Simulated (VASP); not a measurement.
Output of a VASP run:

**OUTCAR**
```
 ion  position               nearest neighbor table
   1  0.000  0.000  0.338-   4 2.61   2 2.82   2 2.82   2 2.82   3 3.11   3 3.11   3 3.11
   2  0.667  0.333  0.369-   5 2.80   3 2.82   3 2.82   3 2.82   1 2.82   1 2.82   1 2.82   4 3.27
                             4 3.27   4 3.27
   3  0.333  0.667  0.400-   2 2.82   2 2.82   2 2.82   6 2.90   4 2.92   4 2.92   4 2.92   1 3.11
                             1 3.11   1 3.11   5 3.39   5 3.39   5 3.39
   4  0.000  0.000  0.443-   1 2.61   7 2.79   5 2.88   5 2.88   5 2.88   3 2.92   3 2.92   3 2.92
                             6 3.27   6 3.27   6 3.27   2 3.27   2 3.27   2 3.27
   5  0.667  0.333  0.483-   2 2.80   6 2.84   6 2.84   6 2.84   4 2.88   4 2.88   4 2.88   8 2.90
                             7 3.27   7 3.27   7 3.27   3 3.39   3 3.39   3 3.39
   6  0.333  0.667  0.517-   9 2.80   5 2.84   5 2.84   5 2.84   7 2.88   7 2.88   7 2.88   3 2.90
                             4 3.27   4 3.27   4 3.27   8 3.39   8 3.39   8 3.39
   7  0.000  0.000  0.557-  10 2.61   4 2.79   6 2.88   6 2.88   6 2.88   8 2.92   8 2.92   8 2.92
                             5 3.27   5 3.27   5 3.27   9 3.27   9 3.27   9 3.27
   8  0.667  0.333  0.600-   9 2.82   9 2.82   9 2.82   5 2.90   7 2.92   7 2.92   7 2.92  10 3.11
                            10 3.11  10 3.11   6 3.39   6 3.39   6 3.39
   9  0.333  0.667  0.631-   6 2.80   8 2.82   8 2.82   8 2.82  10 2.82  10 2.82  10 2.82   7 3.27
                             7 3.27   7 3.27
  10  0.000  0.000  0.662-   7 2.61   9 2.82   9 2.82   9 2.82   8 3.11   8 3.11   8 3.11
  LATTYP: Found a hexagonal cell.
 ALAT       =     4.6946652028
 C/A-ratio  =     5.2553628154
 Subroutine PRICEL returns:
 Original cell was already a primitive cell.
 Subroutine GETGRP returns: Found 12 space group operations
The static configuration has the point symmetry D_3d.
The dynamic configuration has the point symmetry D_3d.
 Subroutine INISYM returns: Found 12 space group operations
 Subroutine IBZKPT returns following result:
 Found      8 irreducible k-points:

 Following reciprocal coordinates:
            Coordinates               Weight
  0.000000  0.000000  0.000000      1.000000
  0.142857  0.000000  0.000000      6.000000
  0.285714  0.000000  0.000000      6.000000
  0.428571  0.000000  0.000000      6.000000
  0.142857  0.142857  0.000000      6.000000
  0.285714  0.142857  0.000000     12.000000
  0.428571  0.142857  0.000000      6.000000
  0.285714  0.285714  0.000000      6.000000
   k-points           NKPTS =      8   k-points in BZ     NKDIM =      8   number of bands    NBANDS=     66
   number of dos      NEDOS =    301   number of ions     NIONS =     10
   total plane-waves  NPLWV =  72576
   dimension x,y,z NGX =    24 NGY =   24 NGZ =  126
   dimension x,y,z NGXF=    48 NGYF=   48 NGZF=  252
   ions per type =              10
   PREC   = normal    normal or accurate (medium, high low for compatibility)
   ISTART =      1    job   : 0-new  1-cont  2-samecut
   ICHARG =      0    charge: 1-file 2-atom 10-const
   ISPIN  =      1    spin polarized calculation?
   LNONCOLLINEAR =      F non collinear calculations
   LSORBIT =      F    spin-orbit coupling
   INIWAV =      1    electr: 0-lowe 1-rand  2-diag
   ENCUT  =  400.0 eV  29.40 Ry    5.42 a.u.   7.66  7.66 40.23*2*pi/ulx,y,z
   NELM   =    100;   NELMIN=  4; NELMDL=  0     # of ELM steps
   EDIFF  = 0.1E-05   stopping-criterion for ELM
   LREAL  =      F    real-space projection
   NLSPLINE    = F    spline interpolate recip. space projectors
   LMAXMIX     =    6 max onsite mixed and CHGCAR
   VOSKOWN=      0    Vosko Wilk Nusair interpolation
   EDIFFG = 0.1E-04   stopping-criterion for IOM
   NSW    =      0    number of steps for IOM
   NBLOCK =      1;   KBLOCK =      1    inner block; outer block
   IBRION =     -1    ionic relax: 0-MD 1-quasi-New 2-CG
   NFREE  =      0    steps in history (QN), initial steepest desc. (CG)
   ISIF   =      2    stress and relaxation
   ISYM   =      2    0-nonsym 1-usesym 2-fastsym
   TEIN   =    0.0    initial temperature
   TEBEG  =    0.0;   TEEND  =   0.0 temperature during run
   SMASS  =  -3.00    Nose mass-parameter (am)
   PSTRESS=    0.0 pullay stress
   NELECT =     110.0000    total number of electrons
   EFERMI =   0.00;   METHOD = LEGACY
   ISMEAR =     1;   SIGMA  =   0.10  broadening in eV -4-tet -1-fermi 0-gaus
   IALGO  =     38    algorithm
   LDIAG  =      T    sub-space diagonalisation (order eigenvalues)
   IMIX   =      4    mixing-type and parameters
     AMIX     =   0.40;   BMIX     =  1.00
     AMIX_MAG =   1.60;   BMIX_MAG =  1.00
...
```

OSZICAR:
```
       N       E                     dE             d eps       ncg     rms          rms(c)
DAV:   1    -0.111617162284E+03   -0.11162E+03   -0.10221E-03  1366   0.178E-01    0.676E-02
DAV:   2    -0.111618440749E+03   -0.12785E-02   -0.96073E-03  1350   0.546E-01    0.172E-01
DAV:   3    -0.111616912775E+03    0.15280E-02   -0.48154E-03  1390   0.394E-01    0.282E-02
DAV:   4    -0.111616907309E+03    0.54657E-05   -0.27206E-04  1390   0.706E-02    0.504E-03
DAV:   5    -0.111616908321E+03   -0.10123E-05   -0.13162E-05  1222   0.129E-02    0.271E-03
DAV:   6    -0.111616908430E+03   -0.10858E-06   -0.53783E-07   746   0.389E-03
   1 F= -.11161691E+03 E0= -.11161811E+03  d E =0.359656E-02
```

**OUTCAR**
```
------------------------ aborting loop because EDIFF is reached ----------------------------------------
  FORCE on cell =-STRESS in cart. coord.  units (eV):
  Direction    XX          YY          ZZ          XY          YZ          ZX
  --------------------------------------------------------------------------------------
  Total       -1.2636093     -1.2636091     -0.1349949     -0.0000002      0.0000000      0.0000000
  in kB       -4.2990868     -4.2990862     -0.4592836     -0.0000005      0.0000000      0.0000000
  external PRESSURE =      -3.0191522 kB  Pullay stress =       0.0000000 kB
  volume of cell :      470.92
      direct lattice vectors                 reciprocal lattice vectors
     4.694665203  0.000000000  0.000000000     0.213007735  0.122980055  0.000000000
    -2.347332098  4.065699039  0.000000000     0.000000000  0.245960163  0.000000000
     0.000000000  0.000000000 24.672168937     0.000000000  0.000000000  0.040531499
 POSITION                                       TOTAL-FORCE (eV/Angst)
 -----------------------------------------------------------------------------------
      0.00000      0.00000      8.33650         0.000000     -0.000000     -0.005699
      2.34734      1.35523      9.10445        -0.000000      0.000000      0.005551
     -0.00000      2.71047      9.86868        -0.000000     -0.000000      0.004175
      0.00000      0.00000     10.94200        -0.000000      0.000000     -0.004640
      2.34734      1.35523     11.90508        -0.000000     -0.000000      0.019360
     -0.00000      2.71047     12.76709         0.000000      0.000000     -0.019360
      0.00000      0.00000     13.73017        -0.000000      0.000000      0.004640
      2.34734      1.35523     14.80349         0.000000      0.000000     -0.004175
     -0.00000      2.71047     15.56772         0.000000     -0.000000     -0.005551
      0.00000      0.00000     16.33567        -0.000000      0.000000      0.005699
 -----------------------------------------------------------------------------------
    total drift:                                0.000000     -0.000000      0.000000
  FREE ENERGIE OF THE ION-ELECTRON SYSTEM (eV)
  ---------------------------------------------------
  free  energy   TOTEN  =      -111.6169084301 eV

  energy  without entropy=     -111.6205049917  energy(sigma->0) =     -111.61810728

 total charge

# of ion       s       p       d       tot
------------------------------------------
    1        0.409   6.032   2.457   8.898
    2        0.399   6.106   2.484   8.989
    3        0.366   6.166   2.328   8.861
    4        0.374   6.190   2.406   8.970
    5        0.372   6.166   2.410   8.948
    6        0.372   6.166   2.410   8.948
    7        0.374   6.190   2.406   8.970
    8        0.366   6.166   2.328   8.861
    9        0.399   6.106   2.484   8.989
   10        0.409   6.032   2.457   8.898
--------------------------------------------------
tot          3.839  61.321  24.170  89.330
```
(Selected blocks of OUTCAR.)

POSCAR:
```
Ta(111) slab
1
    4.6946652028     0.0000000000     0.0000000000
   -2.3473320984     4.0656990391     0.0000000000
    0.0000000000     0.0000000000    24.6721689374
Ta
10
Direct
  0.0000000000   0.0000000000   0.3378909070
  0.6666670000   0.3333330000   0.3690170183
  0.3333330000   0.6666670000   0.3999925304
  0.0000000000   0.0000000000   0.4434957400
  0.6666670000   0.3333330000   0.4825308454
  0.3333330000   0.6666670000   0.5174691546
  0.0000000000   1.0000000000   0.5565042600
  0.6666670000   0.3333330000   0.6000074696
  0.3333330000   0.6666670000   0.6309829817
  0.0000000000   1.0000000000   0.6621090930
```

### Question
Reconstruct the remaining input files.

### Answer
This is not unique; one that fits is the input of the run itself, PBE GGA, plane waves, VASP's PBE PAW potentials (set 64).

INCAR:
```
# general
SYSTEM   =  Ta(111) slab
PREC     =  Normal
ENCUT    =  400   # plane-wave cut-off (eV)
LREAL    =  .FALSE.   # projection in real space or not
LASPH    =  .TRUE.   # aspherical one-centre terms

# electronic loop
EDIFF    =  1E-6
NELM     =  100   # most electronic steps
NELMIN   =  4
ALGO     =  Normal
LMAXMIX  =  6

# smearing
ISMEAR   =  1
SIGMA    =  0.1   # width (eV)

# functional
GGA      =  PE

# output
LWAVE    =  .FALSE.
LCHARG   =  .FALSE.
LORBIT   =  11   # lm-projected
LVHAR    =  .TRUE.

# other
LDIPOL   =  .TRUE.
IDIPOL   =  3
DIPOL    =  0.5 0.5 0.5
```

### KPOINTS
```
Regular mesh
0
Gamma
 7 7 1
0 0 0
```

POTCAR, in this order: Ta_pv (PBE.64 set). Program: vasp_std. Read from the step before: WAVECAR.

The cell is a thin slab with vacuum, built from Ta (bcc): (111) face.
